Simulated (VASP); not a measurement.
Data:

```xyz
64
Lattice="11.9995 0.0000 0.0000 0.0000 11.9995 0.0000 0.0000 0.0000 11.9995" Properties=species:S:1:pos:R:3 pbc="T T T"
In     5.9998     0.0000     0.0000
In     8.9996     2.9999     0.0000
In     8.9996     0.0000     2.9999
In     0.0000     0.0000     0.0000
In     2.9999     2.9999     0.0000
In     5.9998     5.9998     0.0000
In     8.9996     8.9996     0.0000
In     2.9999     0.0000     2.9999
In     5.9998     2.9999     2.9999
In     8.9996     5.9998     2.9999
In     5.9998     0.0000     5.9998
In     8.9996     2.9999     5.9998
In     8.9996     0.0000     8.9996
In     0.0000     5.9998     0.0000
In     2.9999     8.9996     0.0000
In     0.0000     2.9999     2.9999
In     2.9999     5.9998     2.9999
In     5.9998     8.9996     2.9999
In     0.0000     0.0000     5.9998
In     2.9999     2.9999     5.9998
In     8.9996     8.9996     5.9998
In     2.9999     0.0000     8.9996
In     5.9998     2.9999     8.9996
In     8.9996     5.9998     8.9996
In     0.0000     8.9996     2.9999
In     0.0000     5.9998     5.9998
In     2.9999     8.9996     5.9998
In     0.0000     2.9999     8.9996
In     2.9999     5.9998     8.9996
In     5.9998     8.9996     8.9996
In     0.0000     8.9996     8.9996
P      7.4997     1.4999     1.4999
P     10.4996     4.4998     1.4999
P     10.4996     1.4999     4.4998
P      1.4999     1.4999     1.4999
P      4.4998     4.4998     1.4999
P      7.4997     7.4997     1.4999
P     10.4996    10.4996     1.4999
P      4.4998     1.4999     4.4998
P      7.5045     4.5476     4.5404
P     10.4996     7.4997     4.4998
P      7.4997     1.4999     7.4997
P     10.4996     4.4998     7.4997
P     10.4996     1.4999    10.4996
P      1.4999     7.4997     1.4999
P      4.4998    10.4996     1.4999
P      1.4999     4.4998     4.4998
P      4.5106     7.5192     4.5039
P      7.4997    10.4996     4.4998
P      1.4999     1.4999     7.4997
P      4.5122     4.5477     7.5166
P      7.4754     7.4578     7.5175
P     10.4996    10.4996     7.4997
P      4.4998     1.4999    10.4996
P      7.4997     4.4998    10.4996
P     10.4996     7.4997    10.4996
P      1.4999    10.4996     4.4998
P      1.4999     7.4997     7.4997
P      4.4998    10.4996     7.4997
P      1.4999     4.4998    10.4996
P      4.4998     7.4997    10.4996
P      7.4997    10.4996    10.4996
P      1.4999    10.4996    10.4996
Si     5.9943     5.9716     6.0392
```
Cell charge +2.

Level of theory: PBE GGA, VASP's PBE PAW potentials (set 64) (plane waves; VASP). Settings: PREC = Normal, LREAL = Auto, ISYM = 0, NELECT = 255.0, EDIFF = 1E-5, 400 eV cut-off, 1×1×1 Γ-centred mesh, Gaussian smearing of 0.050 eV, potentials In P Si. Starting moments (MAGMOM): 64*0.0156. The cell's moment is fixed (NUPDOWN = 1).

The cell is charged, with a uniform compensating background. The supercell is sampled at Γ alone, which is coarse: total energies, pressure and levels can be off, energies of defects by several tenths of an eV.

Question: The ions are relaxed. Give the cell that the relaxation ends in.

Answer: 
```xyz
64
Lattice="11.9995 0.0000 0.0000 0.0000 11.9995 0.0000 0.0000 0.0000 11.9995" Properties=species:S:1:pos:R:3 pbc="T T T"
In     5.9999     0.0052     0.0044
In     9.0002     2.9979     0.0128
In     9.0024     0.0108     3.0004
In     0.0004     0.0001     0.0003
In     2.9996     3.0001    11.9876
In     5.9990     5.9987     0.0035
In     9.0001     9.0005    11.9869
In     2.9992    11.9885     2.9991
In     5.9693     3.0396     3.0427
In     8.9595     6.0329     3.0433
In     6.0006     0.0005     5.9989
In     8.9602     3.0411     6.0336
In     8.9992    11.9871     9.0006
In    11.9981     5.9996     0.0067
In     2.9993     9.0017     0.0136
In    11.9879     2.9997     2.9993
In     3.0407     5.9696     3.0416
In     6.0339     8.9612     3.0409
In    11.9972     0.0022     5.9991
In     3.0395     3.0407     5.9707
In     8.9598     8.9594     5.9714
In     2.9992     0.0116     8.9996
In     6.0315     3.0399     8.9612
In     8.9619     5.9668     8.9652
In     0.0111     9.0022     3.0004
In     0.0023     5.9994     5.9992
In     3.0378     8.9615     6.0316
In     0.0121     2.9987     9.0013
In     3.0359     6.0325     8.9638
In     5.9666     8.9627     8.9649
In    11.9873     9.0009     8.9999
P      7.4817     1.5323     1.5349
P     10.4668     4.5181     1.5331
P     10.4690     1.5316     4.5192
P      1.5003     1.5017     1.5009
P      4.5014     4.4997     1.4959
P      7.4997     7.4995     1.4909
P     10.4987    10.4982     1.5009
P      4.5006     1.4933     4.5037
P      7.3419     4.6585     4.6599
P     10.5084     7.5014     4.5045
P      7.4990     1.4911     7.5000
P     10.5102     4.5012     7.5005
P     10.4990     1.4999    10.5003
P      1.5318     7.4819     1.5340
P      4.5193    10.4709     1.5315
P      1.4927     4.4994     4.5003
P      4.6571     7.3447     4.6583
P      7.5022    10.5079     4.5037
P      1.5297     1.5306     7.4799
P      4.6559     4.6579     7.3455
P      7.3418     7.3427     7.3475
P     10.4689    10.4699     7.4807
P      4.5178     1.5306    10.4718
P      7.4988     4.4992    10.5114
P     10.4723     7.4814    10.4720
P      1.5289    10.4731     4.5180
P      1.4900     7.5007     7.4995
P      4.5002    10.5098     7.4992
P      1.5275     4.5178    10.4741
P      4.4999     7.4991    10.5113
P      7.4801    10.4733    10.4732
P      1.5005    10.4989    10.5001
Si     5.9993     6.0010     6.0032
```
Cell charge +2. The cell ends with 1.00 μB, on the first 30 sites 0.00 0.01 0.01 0.01 0.01 0.01 0.01 0.01 0.00 0.00 0.01 0.00 0.01 0.00 0.01 0.01 0.00 0.00 0.00 0.00 0.00 0.01 0.00 0.00 0.01 0.01 0.00 0.01 0.00 0.00 μB.

Question: How much energy does the relaxation gain?

Answer: The energy (σ→0) changes by -14.8 meV/atom, in 12 ionic steps.

| step | E(σ→0) (eV) | max force (eV/Å) | pressure (GPa) | volume (Å³) |
|---|---|---|---|---|
| 1 | -271.9190 | 1.750 | -2.06 | 1727.79 |
| 2 | -272.3976 | 1.231 | -2.13 | 1727.79 |
| 3 | -272.6418 | 0.534 | -2.14 | 1727.79 |
| 4 | -272.7725 | 0.367 | -2.18 | 1727.79 |
| 5 | -272.8007 | 0.265 | -2.19 | 1727.79 |
| 6 | -272.8414 | 0.092 | -2.22 | 1727.79 |
| 7 | -272.8492 | 0.093 | -2.21 | 1727.79 |
| 8 | -272.8576 | 0.045 | -2.21 | 1727.79 |
| 9 | -272.8593 | 0.067 | -2.21 | 1727.79 |
| 10 | -272.8643 | 0.044 | -2.20 | 1727.79 |
| 11 | -272.8652 | 0.059 | -2.20 | 1727.79 |
| 12 | -272.8679 | 0.030 | -2.22 | 1727.79 |

The cell is a supercell with a defect, built from InP (zinc blende): Si_In, charge +2.
